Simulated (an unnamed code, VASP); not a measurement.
# Cross-check of GaN between VASP and the unnamed code

Aim: how closely do two programs agree when they are given the same cell, functional and k mesh? The cell is generated by rule, not measured, and may not be a known phase. The structure shown is the end of the unnamed-code relaxation below.

Program: the unnamed code. Level of theory: plane waves, with VASP 6.6.1 beside it; LDA. Results are calculated unless marked as measured.

### 1. Starting point

It takes space group I-4m2 (No. 119, tetragonal). Conventional cell: a = 3.111 Å, b = 3.111 Å, c = 4.516 Å, α = 90.00°, β = 90.00°, γ = 90.00°. Ga has 4 N at 1.92 Å nearest. Nearest to N lie 4 Ga at 1.92 Å. Farther neighbours and most contacts between anions are not listed.

### 2. The unnamed code: relaxation, LDA

The unnamed code runs on its default PAW (the set named soft_2) files.

This run makes the geometry at which the two programs are then compared.

input.yaml reads:

```yaml
crystal:
  lattice:
    - [3.111, 0.0, 0.0]
    - [0.0, 3.111, 0.0]
    - [0.0, 0.0, 4.6552671252]
  atoms:
    - { symbol: Ga, position: [0.0, 0.0, 0.0] }
    - { symbol: "N", position: [0.5, 0.0, 0.25] }
    - { symbol: Ga, position: [0.5, 0.5, 0.5] }
    - { symbol: "N", position: [0.0, 0.5, 0.75] }
kpoints:
  mp_grid: { grid: [8, 8, 6] }
scf:
  occupations: { method: fixed }
  max_iter: 120
hamiltonian:
  xc: lda
output: {}
relax:
  f_tol: 0.01
  max_steps: 40
  cell: { fix: [a, b, angles] }
```

Run with:

```console
$ dft run input.yaml --threads 4 --pin off --max-ram 10240MiB --backend cpu --events-out ev --progress --plain --runs-dir out
```

Numbers of over 12 decimals in the logs are rounded to 6 here.

Log:

```text
Engine: dft, x86_64-unknown-linux-gnu
Pseudopotentials: kind: paw
Pseudopotential: Ga, paw, valence charge 13, recommended cutoff 420 eV (normal), Ga.paw
Pseudopotential: N, paw, valence charge 5, recommended cutoff 420 eV (normal), N.paw
Functional definition: SPW92
  exchange = slater_x
  correlation = pw_c
Crystal: 4 atoms, lattice volume = 45.055 Å³
Basis set: ecut = 420 eV, 895 PW (Γ)
Bands: 22, of which v1, the nominal top of the filled ones, is band 18 counted from 1 (17 counted from 0)
Symmetry: 16 space group operations
Space group: I-4m2 (ITA 119), of the structure as read, at distance tolerance 3.6e-5 Å
k-points: 60 of 384 (time reversal used)
Non-local potential: Ga, projectors of the file, l = 0: 2, l = 1: 2, l = 2: 3, l = 3: 1
Non-local potential: N, projectors of the file, l = 0: 2, l = 1: 2, l = 2: 1
PAW form: soft (Blöchl's): semilocal exchange-correlation on the pseudo side does not see the compensation charge
PAW frozen core: Ga, regenerated for the run's functional, and the local potential with it (the file was generated under x = pbe(κ = 0.804, μ = 0.219515), c = pbe(β = 0.066725))
PAW frozen core: N, regenerated for the run's functional, and the local potential with it (the file was generated under x = pbe(κ = 0.804, μ = 0.219515), c = pbe(β = 0.066725))
PAW one-centre angular grid: Ga, 590 points (default); XC on 64 Gauss nodes
PAW one-centre angular grid: N, 110 points (default); XC on 64 Gauss nodes
Initial density: superposition of atomic densities (neutral atoms: chi_scale 0, normalization atom), corrected by the library's trained network
Initial wavefunctions: pseudopotential atomic-orbital guess
Functional: x = slater, c = lda
SCF iter   1: F=—  HF=-8164.135878 eV  |F-HF|=—  |Δ(HF+E_count)|=         —  Δρ=1.31e-2  dr2=7.42e-2  ethr=1.77e-3  ⟨swp⟩=4.4  Hψ=4646  notcnv=0  defer=76
preconditioner: auto → none  [insulator: Δε(μ)=1.619 eV  Ē_g=16.511 eV  n_scr=14 (ndim 8)  ℏωp=33.2 eV  f_vac=0.000  ε∞_Penn≈5.0]
SCF iter   2: F=—  HF=-8164.118311 eV  |F-HF|=—  |Δ(HF+E_count)|=   1.76e-2  Δρ=6.56e-3  dr2=1.36e-2  ethr=2.06e-4  ⟨swp⟩=2.3  Hψ=2437  notcnv=0  defer=120
SCF iter   3: F=—  HF=-8164.114172 eV  |F-HF|=—  |Δ(HF+E_count)|=   4.14e-3  Δρ=1.68e-3  dr2=5.14e-4  ethr=3.78e-5  ⟨swp⟩=2.0  Hψ=1848  notcnv=0  defer=120
SCF iter   4: F=—  HF=-8164.113972 eV  |F-HF|=—  |Δ(HF+E_count)|=   2.00e-4  Δρ=5.85e-4  dr2=4.77e-5  ethr=1.43e-6  ⟨swp⟩=2.8  Hψ=2475  notcnv=0  defer=119
SCF iter   5: F=—  HF=-8164.113941 eV  |F-HF|=—  |Δ(HF+E_count)|=   3.08e-5  Δρ=3.57e-5  dr2=2.49e-7  ethr=1.33e-7  ⟨swp⟩=2.1  Hψ=2327  notcnv=0
SCF iter   6: F=-8164.113941 eV  HF=-8164.113941 eV  |F-HF|=6.33e-9  |Δ(HF+E_count)|=   3.43e-9  Δρ=8.16e-6  dr2=1.26e-8  ethr=2.78e-10  ⟨swp⟩=4.0  Hψ=4780  notcnv=0
SCF 1 converged in 6 iterations: F = -8164.113941 eV  dr2 = 1.26e-8
  greatest PAW one-centre occupation: 0.996 electrons in one spin orbital (limit 2), on the Ga atom at site 2 (counted from 0), in its partial waves of l = 2
relax step   1: F+E_penalty+E_count = -8164.11394148 eV  Δ(F+E_penalty+E_count) = +0.000e0 eV  max|allowed force component| = 6.072e-17 eV/Å  Δτ_max = 0.0000 Å  P = -3.851 GPa  Ω = 45.055 Å³  fix = [a, b, alpha, beta, gamma]  reactions: a -1.024, b -1.024 GPa  (6 SCF iters, dr2 threshold 1.00e-7 eV, accepted)
[...]
relax step   3: F+E_penalty+E_count = -8164.15879872 eV  Δ(F+E_penalty+E_count) = -6.418e-3 eV  max|allowed force component| = 7.286e-17 eV/Å  Δτ_max = 0.0000 Å  P = +2.427 GPa  Ω = 43.724 Å³  energy of the carried Pulay correction = +5.369e-3 eV  fix = [a, b, alpha, beta, gamma]  reactions: a +3.601, b +3.601 GPa  (5 SCF iters, dr2 threshold 4.00e-7 eV, accepted)
[...]
relax step   4: F+E_penalty+E_count = -8164.15875672 eV  Δ(F+E_penalty+E_count) = +4.201e-5 eV  max|allowed force component| = 1.284e-16 eV/Å  Δτ_max = 0.0000 Å  P = +2.372 GPa  Ω = 43.735 Å³  energy of the carried Pulay correction = +5.324e-3 eV  fix = [a, b, alpha, beta, gamma]  reactions: a +3.559, b +3.559 GPa  (4 SCF iters, dr2 threshold 1.59e-8 eV, accepted)
[...]
relax step   5: F+E_penalty+E_count = -8164.15431982 eV  Δ(F+E_penalty+E_count) = +4.437e-3 eV  max|allowed force component| = 1.318e-16 eV/Å  Δτ_max = 0.0000 Å  P = +2.232 GPa  Ω = 43.735 Å³  fix = [a, b, alpha, beta, gamma]  reactions: a +3.465, b +3.465 GPa  stress off target by 2.34e-1 GPa on what of the cell is left free  SCF on the basis re-selected at this cell (its energy is not comparable with the rows above)  (5 SCF iters)
[...]
relax step   6: F+E_penalty+E_count = -8164.15447380 eV  Δ(F+E_penalty+E_count) = -1.540e-4 eV  max|allowed force component| = 1.700e-16 eV/Å  Δτ_max = 0.0000 Å  P = +2.390 GPa  Ω = 43.703 Å³  energy of the carried Pulay correction = +1.310e-4 eV  fix = [a, b, alpha, beta, gamma]  reactions: a +3.586, b +3.586 GPa  (3 SCF iters, dr2 threshold 1.36e-7 eV, accepted)
[...]
relax step   7: F+E_penalty+E_count = -8164.15439920 eV  Δ(F+E_penalty+E_count) = +7.460e-5 eV  max|allowed force component| = 1.631e-16 eV/Å  Δτ_max = 0.0000 Å  P = +2.389 GPa  Ω = 43.703 Å³  fix = [a, b, alpha, beta, gamma]  reactions: a +3.586, b +3.586 GPa  stress off target by 4.70e-3 GPa on what of the cell is left free  SCF on the basis re-selected at this cell (its energy is not comparable with the rows above)  (5 SCF iters)
basis re-selected at this cell: Δ(F+E_penalty+E_count) = +7.460e-5 eV, ΔP = -0.001 GPa vs the last step (what re-selecting the basis moved, of the pressure what is left beyond the Pulay correction that the steps carried, after the strain that the cell walked since its last selection, with what the two solves' SCF thresholds leave and, on support functions, any second-order correction that the steps lacked; it is no m [...]
SCF converged after 5 iterations
Free energy (F): -8164.154399 eV
Harris-Foulkes:  -8164.154399 eV  (|F-HF|=1.27e-11)
Internal energy: -8164.154399 eV  (E = F + TS)
E sigma→0 (E₀):  -8164.154399 eV
Fermi energy:    10.048256 eV
--- Per-component energies (eV) ---
  E_band       = -3.427047
  E_kinetic    = 496.938593
  E_local      = -3833.076810  (includes V_loc(G=0)·N_el)
  E_nonlocal   = 955.390477
  E_hartree    = 1764.220087
  E_xc         = -256.865544
  E_vxc        = -269.925726  (∫ρ·V_xc dr)
  E_paw        = -4069.874300  (= ΣΔE_a)
  E_vpaw       = -881.193606  (= ΣTr[D̂ρ^β])
  E_aug_tail   = 0.000023  (compensation charges beyond the density's cutoff)
  E_ewald      = -3224.503973
  E_core_change = 3.617048  (= ΣΔE_core)
  E_smearing   = -0.000000  (= −TS)
  E_closure    = -0.000000  (closes the sum)
  Σ components = -8164.154399   (vs F -8164.154399, Δ=0.00e0)
--- Forces (eV/Å), atoms counted from 1 ---
  atom   1  Ga    -0.00000000     0.00000000    -0.00000000
  atom   2  N      0.00000000    -0.00000000    -0.00000000
  atom   3  Ga    -0.00000000     0.00000000    -0.00000000
  atom   4  N      0.00000000    -0.00000000    -0.00000000
  max |Σ_I F_I| component: 1.11e-16 eV/Å
--- Stress (GPa, compression-positive) ---
        3.585800       0.000000       0.000000
        0.000000       3.585800      -0.000000
        0.000000       0.000000      -0.004704
  P = ⅓ Tr σ = 2.3890 GPa (23.890 kbar)
--- Relaxed structure (5 steps of the walk, 5 accepted, 2 SCFs on fresh bases) ---
  F+E_penalty+E_count = -8164.15439920 eV   max|allowed force component| = 1.631e-16 eV/Å   (the final SCF, on the basis selected at the relaxed cell)
  cell:  # Å, volume = 43.7031 Å³
    - [3.111, 0.0, 0]
    - [0.0, 3.111, 0.0]
    - [0, 0.0, 4.515567]
  atoms:
    - { symbol: Ga, position: [0, 0, 0] }
    - { symbol: N, position: [0.5, 0, 0.25] }
    - { symbol: Ga, position: [0.5, 0.5, 0.5] }
    - { symbol: N, position: [0, 0.5, 0.75] }
```

Run time: 15 s. Hardware: 4 threads of Intel Xeon Platinum 8488C (Sapphire Rapids), shared host; peak memory 0.45 GiB.

In the SCF lines HF is the Harris–Foulkes energy and dr2 the Hartree energy of the density residual, in eV; the loop may stop once dr2 is under the threshold and the program's other checks hold. Hψ counts applications of the Hamiltonian.

### 3. VASP: single point, LDA

The same cell, functional (in two slightly different forms) and mesh now go to VASP, with its own data sets.

Lines of VASP's logs that name or quote its potential files are left out.

INCAR reads:

```
SYSTEM = GaN
PREC = Accurate
ENCUT = 600
EDIFF = 1E-06
NELM = 120
ISMEAR = 0
SIGMA = 0.01
LREAL = .FALSE.
ALGO = Normal
GGA = CA
NBANDS = 24
LORBIT = 11
LWAVE = .FALSE.
LCHARG = .FALSE.
ISIF = 2
LASPH = .TRUE.
GGA_COMPAT = .FALSE.
EFERMI = MIDGAP
```

POSCAR reads:

```
GaN
1.0
    3.1110000000      0.0000000000      0.0000000000
    0.0000000000      3.1110000000      0.0000000000
    0.0000000000      0.0000000000      4.5155667870
Ga N
2 2
Direct
    0.0000000000      0.0000000000      0.0000000000
    0.5000000000      0.5000000000      0.5000000000
    0.5000000000      0.0000000000      0.2500000000
    0.0000000000      0.5000000000      0.7500000000
```

KPOINTS reads:

```
Automatic mesh
0
Gamma
8 8 6
0 0 0
```

The projector-augmented-wave data sets are Ga_d and N (LDA family, release 64).

Run with:

```console
$ mpirun -np 1 vasp_std
```

Log:

```text
[banner, memory and clock lines left out]
running    1 mpi-ranks, on    1 nodes
 distrk:  each k-point on    1 cores,    1 groups
 distr:  one band on    1 cores,    1 groups

 POSCAR found type information on POSCAR GaN
 POSCAR found :  2 types and       4 ions
 LDA part: xc-table for (Slater(with rela. corr.)+CA(PZ))
 , standard interpolation
 POSCAR, INCAR and KPOINTS ok, starting setup
 FFT: planning ... GRIDC
 FFT: planning ... GRID_SOFT
 FFT: planning ... GRID
 WAVECAR not read
 entering main loop
       N       E                     dE             d eps       ncg     rms          rms(c)
DAV:   1     0.267719290785E+03    0.26772E+03   -0.20026E+04  3296   0.302E+03
DAV:   2    -0.616008071993E+00   -0.26834E+03   -0.25551E+03  3208   0.519E+02
DAV:   3    -0.311958740799E+02   -0.30580E+02   -0.30348E+02  3328   0.142E+02
DAV:   4    -0.320627029934E+02   -0.86683E+00   -0.86535E+00  3728   0.264E+01
DAV:   5    -0.320779403858E+02   -0.15237E-01   -0.15227E-01  3392   0.312E+00    0.108E+01
DAV:   6    -0.278903816046E+02    0.41876E+01   -0.12458E+01  4912   0.557E+01    0.309E+00
DAV:   7    -0.279329918824E+02   -0.42610E-01   -0.14343E+00  3000   0.912E+00    0.259E+00
DAV:   8    -0.278942424699E+02    0.38749E-01   -0.27397E-01  4928   0.638E+00    0.110E+00
DAV:   9    -0.278715020374E+02    0.22740E-01   -0.85396E-02  4736   0.487E+00    0.307E-01
DAV:  10    -0.278722903931E+02   -0.78836E-03   -0.55370E-03  3320   0.619E-01    0.102E-01
DAV:  11    -0.278720625956E+02    0.22780E-03   -0.12061E-03  4472   0.654E-01    0.337E-02
DAV:  12    -0.278720746103E+02   -0.12015E-04   -0.13497E-04  3136   0.789E-02    0.383E-02
DAV:  13    -0.278721187021E+02   -0.44092E-04   -0.55653E-05  4120   0.791E-02    0.938E-02
DAV:  14    -0.278720705543E+02    0.48148E-04   -0.36114E-04  4336   0.224E-01    0.423E-02
DAV:  15    -0.278720663600E+02    0.41942E-05   -0.21790E-05  3048   0.331E-02    0.270E-02
DAV:  16    -0.278720632540E+02    0.31060E-05   -0.73198E-06  3440   0.237E-02    0.866E-03
DAV:  17    -0.278720631192E+02    0.13486E-06   -0.18225E-06  2104   0.894E-03
   1 F= -.27872063E+02 E0= -.27872063E+02  d E =0.000000E+00
```

OUTCAR, selected parts (step 3):

```text
ion  position               nearest neighbor table
   1  0.000  0.000  0.000-   3 1.92   4 1.92   4 1.92   3 1.92
   2  0.500  0.500  0.500-   3 1.92   4 1.92   3 1.92   4 1.92
   3  0.500  0.000  0.250-   1 1.92   2 1.92   2 1.92   1 1.92
   4  0.000  0.500  0.750-   1 1.92   2 1.92   1 1.92   2 1.92

  LATTYP: Found a simple tetragonal cell.
 ALAT       =     3.1110000000
 C/A-ratio  =     1.4514840203

 Subroutine GETGRP returns: Found  8 space group operations
 (whereof  8 operations were pure point group operations)

The static configuration has the point symmetry D_2d.

 Found     60 irreducible k-points:

   k-points           NKPTS =     60   k-points in BZ     NKDIM =     60   number of bands    NBANDS=     24

   dimension x,y,z NGX =    28 NGY =   28 NGZ =   36
   dimension x,y,z NGXF=    56 NGYF=   56 NGZF=   72

   ENCUT  =  600.0 eV  44.10 Ry    6.64 a.u.   6.21  6.21  9.02*2*pi/ulx,y,z

   NELECT =      36.0000    total number of electrons

 k-points in reciprocal lattice and weights: Automatic mesh
   0.00000000  0.00000000  0.00000000       0.003
   0.12500000  0.00000000  0.00000000       0.010
   0.25000000  0.00000000  0.00000000       0.010
   0.37500000  0.00000000  0.00000000       0.010
   0.50000000  0.00000000  0.00000000       0.005
   0.12500000  0.12500000  0.00000000       0.010
   0.25000000  0.12500000  0.00000000       0.021
   0.37500000  0.12500000  0.00000000       0.021
   0.50000000  0.12500000  0.00000000       0.010
[...]
0.50000000  0.37500000  0.50000000       0.010
   0.50000000  0.50000000  0.50000000       0.003

 average (electrostatic) potential at core
       1 -64.2345       2 -64.2345       3 -61.5087       4 -61.5087

 E-fermi :   6.6003

 k-point     1 :       0.0000    0.0000    0.0000
  band No.  band energies     occupation
    ...
     14       2.7955      2.00000
     15       2.7955      2.00000
     16       5.4667      2.00000
     17       5.5989      2.00000
     18       5.5989      2.00000
     19       7.6018      0.00000
     20       8.9449      0.00000
     21      12.5967      0.00000
     22      15.9360      0.00000
     23      15.9360      0.00000
    ...

 k-point     2 :       0.1250    0.0000    0.0000
  band No.  band energies     occupation
    ...
     14       2.0637      2.00000
     15       2.9452      2.00000
     16       4.5368      2.00000
     17       5.1910      2.00000
     18       5.5556      2.00000
     19       8.4622      0.00000
     20       9.5740      0.00000
     21      13.0671      0.00000
     22      15.3352      0.00000
     23      16.1073      0.00000
    ...

 k-point     3 :       0.2500    0.0000    0.0000
  band No.  band energies     occupation
    ...
     14       0.9779      2.00000
     15       2.8393      2.00000
     16       3.3607      2.00000
     17       4.3769      2.00000
     18       5.3991      2.00000
     19       9.7377      0.00000
     20      10.6872      0.00000
     21      13.7939      0.00000
     22      14.5134      0.00000
     23      16.1981      0.00000
    ...

  Total        1.2570360      1.2570360      0.2896021      0.0000000      0.0000000     -0.0000000
  in kB       46.0835598     46.0835598     10.6169557      0.0000000      0.0000000     -0.0000000
  external PRESSURE =      34.2613584 kB  Pullay stress =       0.0000000 kB

  energy-cutoff  :      600.00
  volume of cell :       43.70
      direct lattice vectors                 reciprocal lattice vectors
     3.111000000  0.000000000  0.000000000     0.321440051  0.000000000  0.000000000
     0.000000000  3.111000000  0.000000000     0.000000000  0.321440051  0.000000000
     0.000000000  0.000000000  4.515566787     0.000000000  0.000000000  0.221456142

 POSITION                                       TOTAL-FORCE (eV/Angst)
 -----------------------------------------------------------------------------------
      0.00000      0.00000      0.00000         0.000000      0.000000     -0.000000
      1.55550      1.55550      2.25778        -0.000000     -0.000000      0.000000
      1.55550      0.00000      1.12889         0.000000     -0.000000     -0.000000
      0.00000      1.55550      3.38668         0.000000     -0.000000     -0.000000
 -----------------------------------------------------------------------------------
    total drift:                                0.000000      0.000000      0.000000

  FREE ENERGIE OF THE ION-ELECTRON SYSTEM (eV)
  ---------------------------------------------------
  free  energy   TOTEN  =       -27.8720631192 eV

  energy  without entropy=      -27.8720631192  energy(sigma->0) =      -27.87206312

 total charge
# of ion       s       p       d       tot
------------------------------------------
    1        0.807   0.966  10.205  11.979
    2        0.807   0.966  10.205  11.979
    3        1.206   2.520   0.000   3.726
    4        1.206   2.520   0.000   3.726
--------------------------------------------------
tot          4.027   6.973  20.411  31.411

[... 3 further parts left out ...]
```

The run ends at a pressure of 3.43 GPa.

### 4. Side by side

Known differences besides the potentials themselves: the two LDA forms differ slightly; fixed occupations in the unnamed code, narrow Gaussian smearing in VASP; the cutoff is 420 eV in the unnamed code and 600 eV in VASP; VASP's log shows a relativistic correction to its local exchange, the unnamed code's none; the unnamed code's pressure holds a Pulay correction, VASP's none. Total energies have different zeros and are not compared.

Compared:

| quantity | unnamed code | VASP | difference |
| --- | --- | --- | --- |
| pressure (GPa) | 2.39 | 3.43 | -1.04 |
| gap on the k mesh (eV) | 1.986 | 2.003 | -0.016 |

A gap on the mesh is an upper bound, since the band edges may lie between its points.

### 5. Results

```yaml
difference_in_pressure_single_point_lda: -1.0 GPa
```

What this shows: The difference in pressure is -1.0 GPa (single point, LDA), at about the 1 GPa picked in this series as the mark of a large difference. What causes the difference of the single point, LDA pair stays open here. How closely two codes agree says nothing of how well the functional describes the real material.

[Lines on the potential files, build, host, timing and source positions are cut from VASP's logs without a mark.]

[Logs are printed without paths, hosts, clocks, repeated set-up lines and the standing remarks that a program may print on its own settings, such as how far it seeks lower states.]

[Hosts, paths, dates, database ids (printed as entryN), source tags and the programs' standing remarks are cut or masked in the printed files.]

[VASP runs that did not converge can be left out without a line of their own.]
